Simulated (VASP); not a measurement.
Calculation: PBE GGA, VASP's PBE PAW potentials (set 64) (plane waves; VASP).

Input for VASP

INCAR:
```
# general
SYSTEM  = InSb
PREC    = Accurate
ENCUT   = 520
LREAL   = .FALSE.
LASPH   = .TRUE.
ICHARG  = 11

# electronic loop
EDIFF   = 1E-7
NELM    = 100
ALGO    = Normal
LMAXMIX = 4

# smearing
ISMEAR  = 0
SIGMA   = 0.05

# functional
GGA     = PE

# output
LWAVE   = .FALSE.
LCHARG  = .FALSE.
LORBIT  = 11
```

File POSCAR:
```
InSb
1
    0.0000000000     3.3166614348     3.3166614348
    3.3166614348    -0.0000000000     3.3166614348
    3.3166614348     3.3166614348    -0.0000000000
In Sb
1 1
Direct
  1.0000000000   1.0000000000   1.0000000000
  0.2500000000   0.2500000000   0.2500000000
```

KPOINTS:
```
k-points along high-symmetry lines
15
Line-mode
Reciprocal
  0.000000   0.000000   0.000000 ! GAMMA
 -0.500000  -0.500000   0.000000 ! X

 -0.500000  -0.500000   0.000000 ! X
 -0.375000  -0.375000   0.250000 ! U

 -0.375000  -0.000000   0.375000 ! K
  0.000000   0.000000   0.000000 ! GAMMA

  0.000000   0.000000   0.000000 ! GAMMA
  0.000000   0.000000   0.500000 ! L

  0.000000   0.000000   0.500000 ! L
 -0.500000  -0.250000   0.250000 ! W

 -0.500000  -0.250000   0.250000 ! W
 -0.500000  -0.500000   0.000000 ! X
```

POTCAR, in this order: In_d Sb (PBE.64 set). Program: vasp_std. Read from the step before: CHGCAR.

What VASP printed:

**OSZICAR**
```
       N       E                     dE             d eps       ncg     rms          rms(c)
DAV:   1     0.111397159076E+03    0.11140E+03   -0.81303E+03  2340   0.135E+03
DAV:   2     0.202650922266E+01   -0.10937E+03   -0.10696E+03  2435   0.305E+02
DAV:   3    -0.556730336206E+01   -0.75938E+01   -0.74806E+01  3035   0.865E+01
DAV:   4    -0.578145632792E+01   -0.21415E+00   -0.21370E+00  2865   0.174E+01
DAV:   5    -0.579094575365E+01   -0.94894E-02   -0.94889E-02  3392   0.297E+00
DAV:   6    -0.579116620614E+01   -0.22045E-03   -0.22045E-03  3037   0.417E-01
DAV:   7    -0.579117348048E+01   -0.72743E-05   -0.72746E-05  3423   0.718E-02
DAV:   8    -0.579117359594E+01   -0.11546E-06   -0.11544E-06  2930   0.960E-03
DAV:   9    -0.579117359794E+01   -0.19934E-08   -0.20547E-08  1980   0.167E-03
   1 F= -.57911736E+01 E0= -.57896240E+01  d E =-.309922E-02
```

**OUTCAR**
```
 val. band max:        4.3868151440   @ k =   0.0000   0.0000   0.0000

 cond. band min:       4.5720245638   @ k =   0.0000   0.0000   0.0357



 k-point     1 :       0.0000    0.0000    0.0000
  band No.  band energies     occupation
      1     -10.0827      2.00000
      2     -10.0827      2.00000
      3     -10.0827      2.00000
      4     -10.0158      2.00000
      5     -10.0158      2.00000
      6      -5.9041      2.00000
      7       3.8008      2.00000
      8       4.3868      1.46028
      9       4.3868      1.46028
     10       4.3868      1.46027
     11       7.3525      0.00000
     12       7.3525      0.00000
     13       7.3525      0.00000

 k-point     2 :      -0.0357   -0.0357    0.0000
  band No.  band energies     occupation
      1     -10.0836      2.00000
      2     -10.0823      2.00000
      3     -10.0823      2.00000
      4     -10.0159      2.00000
      5     -10.0156      2.00000
      6      -5.8901      2.00000
      7       3.5200      2.00000
      8       4.3365      1.95826
      9       4.3365      1.95826
     10       4.6628      0.00000
     11       7.2974      0.00000
     12       7.4212      0.00000
     13       7.4212      0.00000

 k-point     3 :      -0.0714   -0.0714    0.0000
  band No.  band energies     occupation
      1     -10.0860      2.00000
      2     -10.0811      2.00000
      3     -10.0811      2.00000
      4     -10.0163      2.00000
      5     -10.0154      2.00000
      6      -5.8481      2.00000
      7       3.0657      2.00000
      8       4.1991      2.00000
      9       4.1991      2.00000
     10       5.0985      0.00000
     11       7.1546      0.00000
     12       7.6135      0.00000
     13       7.6135      0.00000

 k-point     4 :      -0.1071   -0.1071    0.0000
  band No.  band energies     occupation
      1     -10.0900      2.00000
      2     -10.0792      2.00000
      3     -10.0792      2.00000
      4     -10.0169      2.00000
...
```

The density is held fixed in this step, so its total energy and stress have no physical meaning. Unless said otherwise, spin-orbit coupling is left out, though it shifts the bands of the heavy elements here. The two band edges printed at the top of the OUTCAR don't make a gap: the threefold level at Γ (4.3868 eV) is only partly filled, so the gap is zero at this level, whereas real InSb is a narrow-gap semiconductor.

The compound is InSb in the zinc blende structure. It was relaxed first, which changed the volume by +7 %.
